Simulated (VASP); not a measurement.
VASP input:

File POSCAR:
```
TlBr
1
    3.9900000000     0.0000000000     0.0000000000
    0.0000000000     3.9900000000     0.0000000000
    0.0000000000     0.0000000000     3.9900000000
Tl Br
1 1
Direct
  0.0000000000   0.0000000000   0.0000000000
  0.5000000000   0.5000000000   0.5000000000
```

### INCAR
```
SYSTEM = TlBr
PREC = Accurate
ENCUT = 400
EDIFF = 1E-6
NELM = 25
ALGO = VeryFast
LREAL = .FALSE.
LASPH = .TRUE.
ISMEAR = 0
SIGMA = 0.05
GGA = PE
LMAXMIX = 4
LWAVE = .FALSE.
LCHARG = .FALSE.
ISIF = 2
HFSCREEN = 0.2
AEXX = 0.25
LHFCALC = .TRUE.
PRECFOCK = Fast
ISYM = 3
```

**KPOINTS**
```
Automatic mesh
0
Gamma
2 2 2
0 0 0
```

POTCAR, in this order: Tl_d Br (PBE.64 set). Program: vasp_std.

Output of the run:

### standard output
```
 POSCAR found type information on POSCAR TlBr
 POSCAR found :  2 types and       2 ions
 Reading from existing POTCAR
 Reading from existing POTCAR
 LDA part: xc-table for (Slater+PW92), standard interpolation
 POSCAR, INCAR and KPOINTS ok, starting setup
 WAVECAR not read
 entering main loop
       N       E                     dE             d eps       ncg     rms          rms(c)
RMM:   1    -0.280426484433E+04   -0.28043E+04   -0.58926E+03    56   0.857E+02
RMM:   2    -0.301897410790E+04   -0.21471E+03   -0.21747E+03    56   0.266E+02
RMM:   3    -0.304295583390E+04   -0.23982E+02   -0.47236E+02    56   0.126E+02
RMM:   4    -0.304039256374E+04    0.25633E+01   -0.85714E+01    56   0.574E+01
RMM:   5    -0.303989250698E+04    0.50006E+00   -0.21966E+01    56   0.270E+01
RMM:   6    -0.303943529074E+04    0.45722E+00   -0.57768E+00    56   0.132E+01
RMM:   7    -0.303921942593E+04    0.21586E+00   -0.27623E+00    56   0.789E+00
RMM:   8    -0.303913502351E+04    0.84402E-01   -0.21843E+00    56   0.597E+00
RMM:   9    -0.303907267864E+04    0.62345E-01   -0.20376E+00   156   0.517E+00
RMM:  10    -0.303920775770E+04   -0.13508E+00   -0.15531E+00   149   0.374E+00
RMM:  11    -0.303921092121E+04   -0.31635E-02   -0.15395E+00   151   0.360E+00
RMM:  12    -0.303921961052E+04   -0.86893E-02   -0.15640E+00   162   0.353E+00    0.140E+01
RMM:  13     0.752693272180E+02    0.31145E+04   -0.45946E+01   224   0.469E+01    0.782E+00
RMM:  14     0.725515853556E+02   -0.27177E+01   -0.36198E+00   192   0.114E+01    0.287E+00
RMM:  15     0.732424182504E+02    0.69083E+00   -0.17091E+00   169   0.520E+00    0.132E+00
RMM:  16     0.734287119603E+02    0.18629E+00   -0.15988E+00   162   0.420E+00    0.697E-01
RMM:  17     0.734789651465E+02    0.50253E-01   -0.16025E+00   170   0.385E+00    0.390E-01
RMM:  18     0.735139420452E+02    0.34977E-01   -0.16125E+00   168   0.370E+00    0.235E-01
RMM:  19     0.735089665102E+02   -0.49755E-02   -0.16155E+00   173   0.367E+00    0.139E-01
RMM:  20     0.735222903805E+02    0.13324E-01   -0.16147E+00   176   0.366E+00    0.960E-02
RMM:  21     0.735128629279E+02   -0.94275E-02   -0.16161E+00   179   0.362E+00    0.544E-02
RMM:  22     0.735254739092E+02    0.12611E-01   -0.16160E+00   182   0.364E+00    0.435E-02
RMM:  23     0.735140822880E+02   -0.11392E-01   -0.16162E+00   184   0.361E+00    0.316E-02
RMM:  24     0.735245493734E+02    0.10467E-01   -0.16167E+00   181   0.361E+00    0.253E-02
RMM:  25     0.735144610899E+02   -0.10088E-01   -0.16167E+00   181   0.360E+00

 -----------------------------------------------------------------------------
|                                                                             |
|           W    W    AA    RRRRR   N    N  II  N    N   GGGG   !!!           |
|           W    W   A  A   R    R  NN   N  II  NN   N  G    G  !!!           |
|           W    W  A    A  R    R  N N  N  II  N N  N  G       !!!           |
|           W WW W  AAAAAA  RRRRR   N  N N  II  N  N N  G  GGG   !            |
|           WW  WW  A    A  R   R   N   NN  II  N   NN  G    G                |
|           W    W  A    A  R    R  N    N  II  N    N   GGGG   !!!           |
|                                                                             |
|     The electronic self-consistency was not achieved in the given           |
|     number of steps (NELM). The forces and other quantities evaluated       |
|     might not be reliable so examine the results carefully. If you find     |
|     spurious results, we suggest increasing NELM, if you were close to      |
|     convergence or switching to a different ALGO or adjusting the           |
|     density mixing parameters otherwise.                                    |
|                                                                             |
 -----------------------------------------------------------------------------

   1 F= 0.73514461E+02 E0= 0.73514461E+02  d E =-.461326E-12
```

File OUTCAR:
```
------------------------ aborting loop EDIFF was not reached (unconverged)  ----------------------------
  FORCE on cell =-STRESS in cart. coord.  units (eV):
  Direction    XX          YY          ZZ          XY          YZ          ZX
  --------------------------------------------------------------------------------------
  Total      -37.8203463    -37.8203463    -37.8203463     -0.0000000     -0.0000000      0.0000000
  in kB     -953.9319526   -953.9319526   -953.9319526     -0.0000000     -0.0000000      0.0000000
  external PRESSURE =    -953.9319526 kB  Pullay stress =       0.0000000 kB
  volume of cell :       63.52
      direct lattice vectors                 reciprocal lattice vectors
     3.990000000  0.000000000  0.000000000     0.250626566  0.000000000  0.000000000
     0.000000000  3.990000000  0.000000000     0.000000000  0.250626566  0.000000000
     0.000000000  0.000000000  3.990000000     0.000000000  0.000000000  0.250626566
  FREE ENERGIE OF THE ION-ELECTRON SYSTEM (eV)
  ---------------------------------------------------
  free  energy   TOTEN  =        73.5144610899 eV

  energy  without entropy=       73.5144610899  energy(sigma->0) =       73.51446109

  exchange ACFDT corr.  =        -0.00000000  see jH, gK, PRB 81, 115126
```
(Selected blocks of OUTCAR.)

Q: Read the log: what went wrong, and how is it fixed?

A: The cause: a hybrid functional was run with ALGO = VeryFast. Convergence was not reached. Against the sound run, the energy per atom (σ→0) increases by 39.895 eV/atom; the pressure falls by 98.76 GPa; the band gap decreases by 1.60 eV. To mend it, set ALGO = Normal.

The mended run (HSE06 screened hybrid, plane waves, VASP's PBE PAW potentials (set 64)) converges, and its OSZICAR ends with
```
   1 F= -.62757670E+01 E0= -.62757670E+01  d E =-.194819E-18
```

The compound is TlBr in the CsCl type structure. The cell was not relaxed at this level.
